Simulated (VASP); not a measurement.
Method: HSE06 screened hybrid, VASP's PBE PAW potentials (set 64) (plane waves; VASP).

A VASP calculation is set up with these files.

### INCAR
```
SYSTEM  =  CuGe64
PREC  =  Normal; ENCUT  =  400; LREAL  =  Auto
LASPH  =  .True.; ISYM  =  0; NELECT  =  268.0
EDIFF  =  1E-5; NELM  =  50; NELMIN  =  4
ALGO  =  Normal; LMAXMIX  =  4
ISMEAR  =  0; SIGMA  =  0.05
GGA  =  PE; LHFCALC  =  .True.; AEXX  =  0.25
HFSCREEN  =  0.2; PRECFOCK  =  Fast
ISIF  =  0
LWAVE  =  .False.; LCHARG  =  .False.
```

File POSCAR:
```
CuGe64
1
   11.5673955220     0.0000000000     0.0000000000
    0.0000000000    11.5673955220     0.0000000000
    0.0000000000     0.0000000000    11.5673955220
Ge Cu
64 1
Direct
  0.4974399259   0.9949740868   0.0005942395
  0.6294545540   0.1195303780   0.1211704598
  0.7499854197   0.2471807768   0.9996284019
  0.8734047716   0.3746874359   0.1236863558
  0.7500594428   0.9951368202   0.2535101563
  0.8754424258   0.1240653061   0.3744269159
  0.0000325976   0.9992315790   0.0010085725
  0.1259794032   0.1255033886   0.1240464158
  0.2482327047   0.2483868138   0.0006663765
  0.3751914294   0.3747973590   0.1241787835
  0.4996558653   0.4996879694   0.0025862496
  0.6273313862   0.6271811777   0.1225022998
  0.7504913270   0.7511326911   0.0000320395
  0.8762903746   0.8764354455   0.1244900276
  0.2480293875   0.9983249857   0.2510649368
  0.3755830333   0.1239868186   0.3747603508
  0.5015072530   0.2401353720   0.2484971337
  0.6256105382   0.3748342342   0.3748150050
  0.7472453854   0.4998091989   0.2502110487
  0.8733964144   0.6263034670   0.3755016989
  0.4996003322   0.9986481072   0.5027315388
  0.6271984025   0.1249066903   0.6249268583
  0.7492659762   0.2484940125   0.5018766749
  0.8752108028   0.3760487893   0.6264691590
  0.7505074579   0.9990390520   0.7514042039
  0.8772037726   0.1254364236   0.8741232960
  0.9951134197   0.4978900205   0.0000815680
  0.1202508779   0.6293730054   0.1209841708
  0.2475582348   0.7507263470   0.9998264036
  0.3746452506   0.8736524432   0.1249763339
  0.9976758440   0.2476321013   0.2496404897
  0.1219853126   0.3764112501   0.3734563049
  0.2406454649   0.5011611944   0.2485184047
  0.3750229208   0.6250715918   0.3751250006
  0.4999565446   0.7467402476   0.2506314287
  0.6252364959   0.8738060647   0.3760346770
  0.9992651455   0.9994183520   0.5021513738
  0.1273594651   0.1280112207   0.6224910929
  0.2512016969   0.2532378702   0.4975004681
  0.3755087350   0.3754704587   0.6269149628
  0.5011347214   0.5007366432   0.5093953882
  0.6289614106   0.6286913798   0.6300871225
  0.7500519258   0.7504589642   0.5031540124
  0.8771442496   0.8765912604   0.6247548193
  0.2483865193   0.9997900253   0.7507480299
  0.3761243787   0.1237269004   0.8749539496
  0.4997746671   0.2470570340   0.7514510461
  0.6253098019   0.3741462808   0.8760158255
  0.7500170694   0.4974894815   0.7553966104
  0.8759344917   0.6267714104   0.8743704288
  0.9954638042   0.7502852696   0.2529518868
  0.1240392993   0.8754136026   0.3747718927
  0.9975329921   0.5001171461   0.5022302794
  0.1254462792   0.6260638656   0.6245916593
  0.2484942616   0.7489056101   0.5018942637
  0.3757777254   0.8755041249   0.6262115823
  0.9989891642   0.2482185924   0.7509814941
  0.1234916188   0.3760380605   0.8746159671
  0.2477003666   0.4995845807   0.7519175865
  0.3743743704   0.6259535175   0.8762115415
  0.4974622245   0.7499949715   0.7547373855
  0.6260509313   0.8761344285   0.8740859285
  0.9998126976   0.7497173045   0.7510324110
  0.1259229794   0.8770516560   0.8733077578
  0.3987732577   0.3978363425   0.3508782531
```

KPOINTS:
```
Automatic mesh
0
Gamma
1 1 1
0 0 0
```

POTCAR, in this order: Ge Cu (PBE.64 set). Program: vasp_gam. Read from the step before: WAVECAR.

What VASP printed:

File OSZICAR:
```
       N       E                     dE             d eps       ncg     rms          rms(c)
DAV:   1    -0.332067273714E+03   -0.33207E+03   -0.20092E+01   478   0.236E+01    0.706E+00
DAV:   2    -0.332424778162E+03   -0.35750E+00   -0.24082E+00   493   0.130E+01    0.473E+00
DAV:   3    -0.332573256978E+03   -0.14848E+00   -0.29713E-01   485   0.219E+00    0.301E+00
DAV:   4    -0.332547854492E+03    0.25402E-01   -0.13573E-01   516   0.320E+00    0.183E+00
DAV:   5    -0.332531544432E+03    0.16310E-01   -0.11143E-01   421   0.826E-01    0.105E+00
DAV:   6    -0.332529076146E+03    0.24683E-02   -0.28294E-02   485   0.667E-01    0.604E-01
DAV:   7    -0.332527236129E+03    0.18400E-02   -0.35450E-03   508   0.342E-01    0.360E-01
DAV:   8    -0.332526373009E+03    0.86312E-03   -0.18660E-03   508   0.162E-01    0.207E-01
DAV:   9    -0.332526242441E+03    0.13057E-03   -0.97738E-04   468   0.856E-02    0.113E-01
DAV:  10    -0.332526263286E+03   -0.20845E-04   -0.20131E-04   460   0.319E-02    0.650E-02
DAV:  11    -0.332526280070E+03   -0.16784E-04   -0.36617E-05   292   0.232E-02    0.394E-02
DAV:  12    -0.332526292443E+03   -0.12373E-04   -0.32389E-05   316   0.148E-02    0.233E-02
DAV:  13    -0.332526303036E+03   -0.10593E-04   -0.16314E-05   244   0.962E-03    0.138E-02
DAV:  14    -0.332526310166E+03   -0.71302E-05   -0.74223E-06   220   0.912E-03
   1 F= -.33252631E+03 E0= -.33252599E+03  d E =-.644877E-03
```

### OUTCAR
```
------------------------ aborting loop because EDIFF is reached ----------------------------------------
  volume of cell :     1547.77
      direct lattice vectors                 reciprocal lattice vectors
    11.567395522  0.000000000  0.000000000     0.086449884  0.000000000  0.000000000
     0.000000000 11.567395522  0.000000000     0.000000000  0.086449884  0.000000000
     0.000000000  0.000000000 11.567395522     0.000000000  0.000000000  0.086449884
 POSITION                                       TOTAL-FORCE (eV/Angst)
 -----------------------------------------------------------------------------------
      5.75408     11.50926      0.00687         0.279632      0.371914     -0.208654
      7.28115      1.38266      1.40163        -0.244714     -0.255569      0.242895
      8.67538      2.85924     11.56310         0.198745      0.321997     -0.200021
     10.10302      4.33416      1.43073        -0.225331     -0.238127      0.421311
      8.67623     11.51114      2.93245         0.184793      0.370664     -0.294670
     10.12659      1.43511      4.33114        -0.238457     -0.090045      0.278387
      0.00038     11.55851      0.01167         0.227329      0.247840     -0.217728
      1.45725      1.45175      1.43489        -0.249583     -0.251429      0.274663
      2.87141      2.87319      0.00771         0.240570      0.238843     -0.258712
      4.33999      4.33543      1.43643        -0.288823     -0.298233     -0.031577
      5.77972      5.78009      0.02992         0.211502      0.220146     -0.269279
      7.25659      7.25485      1.41703        -0.272421     -0.275834      0.292977
      8.68123      8.68865      0.00037         0.193738      0.183940     -0.200780
     10.13640     10.13808      1.44003        -0.256917     -0.267124      0.146593
      2.86905     11.54802      2.90417         0.214823      0.201572     -0.226043
      4.34452      1.43420      4.33500        -0.185160     -0.476304      0.191487
      5.80113      2.77774      2.87446         0.293037      0.217796     -0.288659
      7.23668      4.33586      4.33563         0.037129     -0.300217      0.284213
      8.64368      5.78149      2.89429         0.262537      0.214527     -0.215557
     10.10292      7.24470      4.34358        -0.226628     -0.406103      0.232244
      5.77907     11.55176      5.81529         0.218978      0.202292     -0.226703
      7.25505      1.44485      7.22878        -0.284879     -0.231329      0.239998
      8.66706      2.87443      5.80541         0.252645      0.230510     -0.231525
     10.12391      4.34991      7.24662        -0.241251     -0.280447      0.087427
      8.68142     11.55628      8.69179         0.198615      0.243177     -0.246273
     10.14696      1.45097     10.11133        -0.247515     -0.403443      0.228936
     11.51087      5.75929      0.00094         0.372343      0.274139     -0.191051
      1.39099      7.28021      1.39947        -0.271162     -0.241394      0.237993
      2.86360      8.68395     11.56539         0.305197      0.190960     -0.194976
      4.33367     10.10588      1.44565        -0.228870     -0.230718      0.397139
     11.54051      2.86446      2.88769         0.208428      0.236021     -0.211131
      1.41105      4.35410      4.31992        -0.435446     -0.216079      0.224586
      2.78364      5.79713      2.87471         0.202987      0.296100     -0.275053
      4.33804      7.23045      4.33922        -0.297613      0.049655      0.292529
      5.78320      8.63784      2.89915         0.197867      0.277976     -0.219152
      7.23236     10.10766      4.34974        -0.377372     -0.230160      0.225078
     11.55890     11.56067      5.80858         0.305343      0.303549     -0.363115
      1.47322      1.48076      7.20060        -0.265772     -0.278827      0.279984
      2.90575      2.92930      5.75478         0.112578      0.098837     -0.102455
      4.34366      4.34322      7.25177        -0.194527     -0.193078      0.455228
      5.79682      5.79222      5.89238         0.283102      0.296581     -0.194563
      7.27545      7.27232      7.28847        -0.232896     -0.237155      0.265183
      8.67615      8.68086      5.82018         0.197153      0.207141     -0.325273
     10.14627     10.13988      7.22679        -0.258467     -0.250388      0.415992
      2.87319     11.56497      8.68420         0.344235      0.285338     -0.299011
      4.35078      1.43120     10.12094        -0.283654     -0.082398      0.243828
      5.78109      2.85781      8.69233         0.218592      0.231517     -0.193750
      7.23321      4.32790     10.13322        -0.382089     -0.224042      0.230959
      8.67574      5.75466      8.73797         0.178795      0.290103     -0.380028
     10.13228      7.25011     10.11419        -0.254401     -0.150930      0.247928
     11.51492      8.67885      2.92599         0.371721      0.177759     -0.287990
      1.43481     10.12626      4.33513        -0.093581     -0.239629      0.262823
     11.53886      5.78505      5.80950         0.211050      0.219863     -0.221332
      1.45109      7.24193      7.22490        -0.243937     -0.264123      0.249198
      2.87443      8.66289      5.80561         0.236091      0.260110     -0.237095
      4.34677     10.12730      7.24364        -0.268938     -0.245897      0.100585
     11.55570      2.87124      8.68690         0.305928      0.365183     -0.304779
      1.42848      4.34978     10.11703        -0.077735     -0.285465      0.251587
      2.86525      5.77889      8.69773         0.222684      0.222702     -0.204217
      4.33054      7.24065     10.13549        -0.221051     -0.404056      0.231691
      5.75434      8.67549      8.73035         0.277024      0.188910     -0.370329
      7.24178     10.13459     10.11090        -0.143540     -0.267302      0.258937
     11.56523      8.67228      8.68749         0.226603      0.200890     -0.242754
      1.45660     10.14520     10.10190        -0.407252     -0.247913      0.253482
      4.61277      4.60193      4.05875         0.108194      0.125205     -0.111625
 -----------------------------------------------------------------------------------
    total drift:                               -0.051718     -0.040172      0.080325
  FREE ENERGIE OF THE ION-ELECTRON SYSTEM (eV)
  ---------------------------------------------------
  free  energy   TOTEN  =      -332.5263101663 eV

  energy  without entropy=     -332.5256652892  energy(sigma->0) =     -332.52598773

  exchange ACFDT corr.  =         0.00000000  see jH, gK, PRB 81, 115126
```
(Selected blocks of OUTCAR.)

The cell is charged, with a uniform compensating background. The supercell is sampled at Γ alone, which is coarse: total energies, pressure and levels can be off, energies of defects by several tenths of an eV.

The cell is a supercell with a defect, built from Ge (diamond): Cu_i, charge -1. The cell's shape comes from a PBE relaxation, and the atoms are not relaxed at this level. The forces stay large far from the Cu atom and point opposite ways on the two Ge sublattices: the added electrons fill a spread-out conduction state of the host, so this is not a localised -1 state of the defect. The run is not spin-polarised, so no state with unpaired spins was tried.
